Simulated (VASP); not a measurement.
# PrGa3Cu: Ga into a neighbouring Ga vacancy, part 3 of 4

Wanted: the minimum-energy path in PrGa3Cu for this move: Ga into a neighbouring Ga vacancy. The start is a cell from a database of measured crystal structures.

VASP 6.6.1; PBE, 4f electrons in the core; plane waves and PAW (Pr_3, Ga, Cu).

Still holding for the runs below: The data set Pr_3 holds the 4f electrons frozen in the core, so no f bands or f moments appear.

So far. Step 2 (Relax the host): The run ended after 11 ionic steps, 0.025 eV below its first step, once forces and stress met EDIFFG = -0.02. Step 3 (Relax the start): The run ended after 9 ionic steps, 0.230 eV below its first step, once the forces on the free atoms met EDIFFG = -0.05.

## (4) Relax the end

The end state is relaxed in the same way, so that both ends share their errors.

INCAR

```
SYSTEM = Pr4Ga11Cu4
PREC = Normal
ENCUT = 300
EDIFF = 1E-05
NELM = 120
ISMEAR = 1
SIGMA = 0.15
LREAL = Auto
ALGO = Fast
GGA = PE
NBANDS = 79
LASPH = .TRUE.
LORBIT = 11
LWAVE = .FALSE.
LCHARG = .FALSE.
KPAR = 3
IBRION = 2
NSW = 60
ISIF = 2
EDIFFG = -0.05
POTIM = 0.4
MAXMIX = 40
ISYM = 0
```

POSCAR

```
Pr4Ga11Cu4
1.0
   -2.1330396053      2.1330396053      5.2563718982
    4.2660792106     -4.2660792106     10.5127437964
    4.2660792106      4.2660792106    -10.5127437964
Pr Ga Cu
4 11 4
Direct
    0.1427741116      0.0742671838     -0.0029741884
    0.1486359258      0.0738053399      0.5007662624
    0.1492733192      0.5715730559     -0.0021279223
    0.1496496047      0.5735964756      0.5023324113
    0.7483223471      0.3718868162      0.5034669658
    0.7471558534      0.8699140041     -0.0001372941
    0.7387095438      0.8722639977      0.5012908044
    0.3995124679      0.4505434143      0.2486970731
    0.7332276549      0.3708905461      0.9966310602
    0.4020963625      0.9515264284      0.2536650844
    0.4031075889      0.9505068791      0.7510419984
    0.9011495936      0.2020275513      0.2526551964
    0.9007948897      0.1973159483      0.7518679792
    0.8975706081      0.6983829312      0.2497523365
    0.8987150186      0.7016642986      0.7492534892
    0.5207481024      0.2585111103      0.0012741469
    0.5083057941      0.2571032659      0.4988448607
    0.5134605057      0.7611011897      0.0038491829
    0.5160160185      0.7587948404      0.4998894670
```

KPOINTS

```
Automatic mesh
0
Gamma
4 4 4
0 0 0
```

PAW data sets: Pr_3, Ga and Cu (PBE family, release 64).

Started as:

```
$ mpirun -np 3 vasp_std
```

What it wrote:

```text
[... set-up lines as in an earlier step ...]
 entering main loop
       N       E                     dE             d eps       ncg     rms          rms(c)
DAV:   1     0.894467587081E+03    0.89447E+03   -0.34045E+04  5688   0.993E+02
DAV:   2     0.134528149941E+02   -0.88101E+03   -0.85100E+03  5898   0.313E+02
DAV:   3    -0.756391355693E+02   -0.89092E+02   -0.84459E+02  7976   0.111E+02
DAV:   4    -0.835881630113E+02   -0.79490E+01   -0.78388E+01 10056   0.327E+01
DAV:   5    -0.840191796413E+02   -0.43102E+00   -0.43005E+00 10616   0.705E+00    0.336E+01
RMM:   6    -0.990010654417E+02   -0.14982E+02   -0.33240E+02  6450   0.106E+02    0.299E+01
RMM:   7    -0.763496010318E+02    0.22651E+02   -0.11492E+02  5904   0.675E+01    0.959E+00
RMM:   8    -0.748065970630E+02    0.15430E+01   -0.18544E+01  6027   0.270E+01    0.519E+00
RMM:   9    -0.748967578579E+02   -0.90161E-01   -0.26976E+00  6384   0.817E+00    0.378E+00
RMM:  10    -0.747343228738E+02    0.16243E+00   -0.14504E+00  7058   0.780E+00    0.103E+00
RMM:  11    -0.747589225818E+02   -0.24600E-01   -0.43235E-01  7741   0.269E+00    0.609E-01
RMM:  12    -0.747667068205E+02   -0.77842E-02   -0.15349E-01  9136   0.929E-01    0.485E-01
RMM:  13    -0.747675142933E+02   -0.80747E-03   -0.66315E-02  9187   0.655E-01    0.148E-01
RMM:  14    -0.747695274880E+02   -0.20132E-02   -0.26166E-02  9701   0.380E-01    0.875E-02
RMM:  15    -0.747705692258E+02   -0.10417E-02   -0.10986E-02  9449   0.220E-01    0.513E-02
RMM:  16    -0.747711608799E+02   -0.59165E-03   -0.62780E-03  9783   0.185E-01    0.566E-02
RMM:  17    -0.747715089335E+02   -0.34805E-03   -0.38579E-03  9029   0.126E-01    0.305E-02
RMM:  18    -0.747717076408E+02   -0.19871E-03   -0.19909E-03  8682   0.886E-02    0.257E-02
RMM:  19    -0.747718200194E+02   -0.11238E-03   -0.11387E-03  8508   0.704E-02    0.181E-02
RMM:  20    -0.747718906635E+02   -0.70644E-04   -0.71919E-04  8443   0.616E-02    0.410E-03
RMM:  21    -0.747719274063E+02   -0.36743E-04   -0.35385E-04  7861   0.407E-02    0.476E-03
RMM:  22    -0.747719504085E+02   -0.23002E-04   -0.22258E-04  7949   0.351E-02    0.339E-03
RMM:  23    -0.747719628524E+02   -0.12444E-04   -0.11919E-04  7043   0.257E-02    0.193E-03
WARNING in EDDRMM: call to ZHEGV failed, returncode =   6  3     40
RMM:  24    -0.747719689555E+02   -0.61031E-05   -0.65636E-05  6314   0.220E-02
   1 F= -.74771969E+02 E0= -.74773283E+02  d E =-.747720E+02
 curvature:   0.00 expect dE= 0.000E+00 dE for cont linesearch  0.000E+00
 trial: gam= 0.00000 g(F)=  0.729E-01 g(S)=  0.000E+00 ort = 0.000E+00 (trialstep = 0.100E+01)
 search vector abs. value=  0.729E-01
 bond charge predicted
       N       E                     dE             d eps       ncg     rms          rms(c)
DAV:   1    -0.748254402607E+02   -0.53477E-01   -0.28201E+00  6744   0.557E+00    0.404E-01
RMM:   2    -0.748330841546E+02   -0.76439E-02   -0.89406E-02  6757   0.179E+00    0.597E-01
RMM:   3    -0.748347287044E+02   -0.16445E-02   -0.43158E-02  6408   0.136E+00    0.584E-01
RMM:   4    -0.748332267600E+02    0.15019E-02   -0.18168E-02  6760   0.880E-01    0.509E-01
RMM:   5    -0.748324324788E+02    0.79428E-03   -0.46603E-03  9143   0.268E-01    0.126E-01
RMM:   6    -0.748324117312E+02    0.20748E-04   -0.70563E-04  9040   0.114E-01    0.115E-01
RMM:   7    -0.748323838688E+02    0.27862E-04   -0.47149E-04  9542   0.852E-02    0.271E-02
WARNING in EDDRMM: call to ZHEGV failed, returncode =   6  3     20
RMM:   8    -0.748323930511E+02   -0.91823E-05   -0.17437E-04  8401   0.563E-02    0.210E-02
RMM:   9    -0.748324026431E+02   -0.95920E-05   -0.96885E-05  7210   0.297E-02
   2 F= -.74832403E+02 E0= -.74833580E+02  d E =-.604337E-01
[...]
WARNING in EDDRMM: call to ZHEGV failed, returncode =   6  3     55
[... from here on, the cycles between the ionic steps are left out ...]
   3 F= -.74880987E+02 E0= -.74881929E+02  d E =-.109018E+00
   4 F= -.74881112E+02 E0= -.74882044E+02  d E =-.109143E+00
[...]
WARNING in EDDRMM: call to ZHEGV failed, returncode =   6  3     17
   5 F= -.74894364E+02 E0= -.74895159E+02  d E =-.132523E-01
[...]
WARNING in EDDRMM: call to ZHEGV failed, returncode =   6  3     52
   6 F= -.74905499E+02 E0= -.74906041E+02  d E =-.243871E-01
   7 F= -.74910974E+02 E0= -.74911418E+02  d E =-.547524E-02
[...]
WARNING in EDDRMM: call to ZHEGV failed, returncode =   8  4     53
WARNING in EDDRMM: call to ZHEGV failed, returncode =   6  3     22
   8 F= -.74914077E+02 E0= -.74914373E+02  d E =-.857817E-02
   9 F= -.74917301E+02 E0= -.74917593E+02  d E =-.322348E-02
[...]
WARNING in EDDRMM: call to ZHEGV failed, returncode =   6  3     23
  10 F= -.74918548E+02 E0= -.74918834E+02  d E =-.447088E-02
 curvature:  -4.25 expect dE=-0.323E-02 dE for cont linesearch -0.394E-05
 trial: gam= 0.46462 g(F)=  0.760E-03 g(S)=  0.000E+00 ort = 0.495E-04 (trialstep = 0.313E+01)
 search vector abs. value=  0.138E-02
 bond charge predicted
       N       E                     dE             d eps       ncg     rms          rms(c)
DAV:   1    -0.749190975149E+02   -0.55264E-03   -0.10073E+00  6024   0.317E+00    0.168E-01
RMM:   2    -0.749211446836E+02   -0.20472E-02   -0.22829E-02  6686   0.998E-01    0.288E-01
RMM:   3    -0.749202384279E+02    0.90626E-03   -0.48641E-03  6643   0.464E-01    0.676E-02
RMM:   4    -0.749203189837E+02   -0.80556E-04   -0.17918E-03  8554   0.164E-01    0.412E-02
RMM:   5    -0.749203224432E+02   -0.34595E-05   -0.26961E-04  8557   0.622E-02    0.313E-02
RMM:   6    -0.749203213895E+02    0.10536E-05   -0.93141E-05  7782   0.398E-02
  11 F= -.74920321E+02 E0= -.74920690E+02  d E =-.177322E-02
 trial-energy change:   -0.001773  1 .order   -0.001739   -0.002450   -0.001028
 step:   5.3895(harm=  5.3895)  dis= 0.01510  next Energy=   -74.920659 (dE=-0.211E-02)
 reached required accuracy - stopping structural energy minimisation
```

Run time: 19 min. Hardware: 3 MPI ranks of Intel Xeon 6975P-C (Granite Rapids), shared host; peak memory 1.5 GiB.

Parts of OUTCAR (step 4):

```text
 Found     36 irreducible k-points:

   NELECT =     121.0000    total number of electrons

 E-fermi :   3.6246

 k-point     1 :       0.0000    0.0000    0.0000
  band No.  band energies     occupation
    ...
     55       2.3669      2.00000
     56       2.7010      2.00000
     57       2.8829      2.00000
     58       2.9239      2.00000
     59       2.9613      2.00000
     60       3.8810     -0.03630
     61       3.9188     -0.01807
     62       4.0019     -0.00216
     63       4.7397     -0.00000
     64       4.9689     -0.00000
    ...

 k-point     2 :       0.2500    0.0000   -0.0000
  band No.  band energies     occupation
    ...
     57       2.7320      2.00000
     58       2.7905      2.00000
     59       2.9405      2.00000
     60       3.1521      2.00008
     61       3.4776      2.04584
     62       3.8370     -0.06232
     63       4.3649     -0.00000
     64       4.6211     -0.00000
     65       4.8559     -0.00000
     66       5.2278     -0.00000
    ...

  Total       -2.4994144     -0.8446093     -5.5567521     -0.2925714     -0.0637401      0.0841896
  in kB      -10.4651377     -3.5364092    -23.2663202     -1.2250070     -0.2668823      0.3525049
  external PRESSURE =     -12.4226224 kB  Pullay stress =       0.0000000 kB

 POSITION                                       TOTAL-FORCE (eV/Angst)
 -----------------------------------------------------------------------------------
      0.03750      0.00822      1.52950        -0.005417      0.001997      0.020239
      2.10101      2.12747     -3.73182         0.011640     -0.001015      0.016206
      2.16675     -2.11914      6.78494        -0.014114     -0.012185      0.002365
      4.23631     -0.01613      1.54535         0.001479      0.012715     -0.010655
      2.15559      2.23212      2.63842         0.000779      0.004282     -0.001701
      6.38074      2.10313      2.56485         0.005048     -0.001027     -0.014233
      4.27454      0.02147      7.80414        -0.008231      0.003658     -0.012659
      2.12687     -0.00651      4.13721         0.011508      0.000038     -0.001109
      4.26240      4.16884     -2.63674         0.004053     -0.006021     -0.001898
      4.27886     -2.13253      9.41325         0.001763     -0.001946     -0.021309
      6.41119     -0.00973      4.18220        -0.004759     -0.007679      0.003812
      0.05003      2.17665      4.19166        -0.019417      0.013564      0.017207
      2.16828      4.22772     -1.06135        -0.000025     -0.004538     -0.010793
      2.10495     -0.02350      9.43832         0.005859     -0.003009     -0.014327
      4.23162      2.17234      4.19686         0.009042      0.012374      0.009123
      0.00630     -0.00101      5.42547         0.010098     -0.010317      0.003782
      2.10537      2.13910      0.21336        -0.014479     -0.002755      0.024378
      2.16269     -2.12754     10.67478         0.007649      0.012745      0.003942
      4.26672      0.00727      5.38784        -0.002477     -0.010881     -0.012370
 -----------------------------------------------------------------------------------
    total drift:                               -0.012688      0.006915      0.002488

  FREE ENERGIE OF THE ION-ELECTRON SYSTEM (eV)
  ---------------------------------------------------
  free  energy   TOTEN  =       -74.9203213895 eV

  energy  without entropy=      -74.9214278781  energy(sigma->0) =      -74.92069022

 total charge
# of ion       s       p       d       tot
------------------------------------------
    1        2.058   5.773   0.833   8.664
    2        2.059   5.773   0.839   8.671
    3        2.059   5.772   0.834   8.665
    4        2.059   5.772   0.829   8.659
    5        1.163   1.144   0.076   2.383
    6        1.155   1.195   0.088   2.438
    7        1.159   1.189   0.089   2.436
    8        1.121   1.137   0.092   2.350
    9        1.164   1.129   0.075   2.369
   10        1.126   1.130   0.094   2.350
   11        1.114   1.131   0.095   2.340
   12        1.133   1.111   0.086   2.330
   13        1.131   1.119   0.086   2.336
   14        1.130   1.136   0.087   2.352
   15        1.131   1.135   0.088   2.355
   16        0.470   0.410   9.138  10.017
   17        0.472   0.361   9.155   9.989
   18        0.472   0.369   9.157   9.997
   19        0.473   0.422   9.137  10.031
--------------------------------------------------
tot         22.648  37.208  40.877 100.733

[... 6 parts as in an earlier step ...]

[... 6 further parts left out ...]
```

CONTCAR:

```
Pr4Ga11Cu4
   1.00000000000000
    -2.1330396053000000    2.1330396053000000    5.2563718982000003
     4.2660792106000001   -4.2660792106000001   10.5127437964000006
     4.2660792106000001    4.2660792106000001  -10.5127437964000006
  Pr              Ga              Cu
     4    11     4
Direct
     0.1474170471093385    0.0771397342087139    0.0053585952380230
     0.1437140900085346    0.0687554502672932    0.4955928477462413
     0.1486609583156788    0.5766519304632332    0.0055806835343686
     0.1432166322498193    0.5700101535176442    0.4946203183740284
     0.7741990384235484    0.3781298487981442    0.5142559955981651
     0.7369652904668688    0.8698333932300941    0.9943407911699806
     0.7473835722714172    0.8721667737244652    0.5035079126475935
     0.3920162840290041    0.4460481676151242    0.2485143055315846
     0.7263923334632970    0.3741615282191009    0.9881717741946163
     0.3955329159995822    0.9492041890029234    0.2515574011085657
     0.3955401178320775    0.9503263302894868    0.7502743931435193
     0.9089436291827273    0.2052250477820944    0.2609750550925747
     0.8900510675916550    0.2036512586187427    0.7496348937598729
     0.8922888472386600    0.6956066661675896    0.2439533010366307
     0.9084272645046388    0.6955697239368094    0.7505672757727267
     0.5158494535204307    0.2587811699255969    0.0006207551824149
     0.5217151757448631    0.2569046130925368    0.4974671099359407
     0.5167022341582719    0.7611816776372505    0.0041191046719143
     0.5142093583895901    0.7563276203031560    0.5009264002612379
```

Relaxation path:

```
step  energy less that of the first step (eV)  largest force (eV/Å)
   1                                   0.0000                0.7302
   2                                  -0.0604                0.4276
   3                                  -0.1090                0.1861
   4                                  -0.1091                0.1999
   5                                  -0.1224                0.1535
   6                                  -0.1335                0.1165
   7                                  -0.1390                0.0894
   8                                  -0.1421                0.1199
   9                                  -0.1453                0.0614
  10                                  -0.1466                0.0507
  11                                  -0.1484                0.0293
```

The atoms that moved most (Å):

```
atom      dx      dy      dz  length
 Ga5   0.017   0.075   0.088   0.117
 Ga9  -0.008  -0.065   0.087   0.109
Cu17  -0.035   0.024   0.083   0.093
 Ga8  -0.004   0.002  -0.085   0.085
Ga13   0.040  -0.059   0.034   0.079
Ga15  -0.041   0.052  -0.027   0.072
 Pr3   0.056   0.010  -0.031   0.065
 Pr1   0.038   0.033  -0.033   0.060
```

Final coordinates:

```xyz
19
Lattice="-2.1330 2.1330 5.2564 4.2661 -4.2661 10.5127 4.2661 4.2661 -10.5127" Properties=species:S:1:pos:R:3 pbc="T T T"
Pr    0.0375    0.0082    1.5295
Pr    2.1010    2.1275   -3.7318
Pr    2.1668   -2.1191    6.7849
Pr    4.2363   -0.0161    1.5454
Ga    2.1556    2.2321    2.6384
Ga    2.1147   -2.1629   13.0776
Ga    4.2745    0.0215    7.8041
Ga    2.1269   -0.0065    4.1372
Ga    4.2624    4.1688   -2.6367
Ga    4.2789   -2.1325    9.4133
Ga    6.4112   -0.0097    4.1822
Ga    0.0500    2.1766    4.1917
Ga    2.1683    4.2277   -1.0613
Ga    2.1049   -0.0235    9.4383
Ga    4.2316    2.1723    4.1969
Cu    0.0063   -0.0010    5.4255
Cu    2.1054    2.1391    0.2134
Cu    2.1627   -2.1275   10.6748
Cu    4.2667    0.0073    5.3878
```

Numbers from this step:

| Item | Value |
| --- | --- |
| electronic cycles | 99 |
| free energy (TOTEN) | -74.9203 eV |
| energy at zero smearing | -74.9207 eV |
| Fermi energy | 3.625 eV |

The run ended after 11 ionic steps, 0.148 eV below its first step, once the forces on the free atoms met EDIFFG = -0.05.

(Continued in part 4 of 4.)

[Lines on the potential files, build, host, timing and source positions are cut from VASP's logs without a mark.]

[Logs are printed without paths, hosts, clocks, repeated set-up lines and the standing remarks that a program may print on its own settings, such as how far it seeks lower states.]

[Hosts, paths, dates, database ids (printed as entryN), source tags and the programs' standing remarks are cut or masked in the printed files.]

[Runs that stopped without an error message from VASP are left out.]
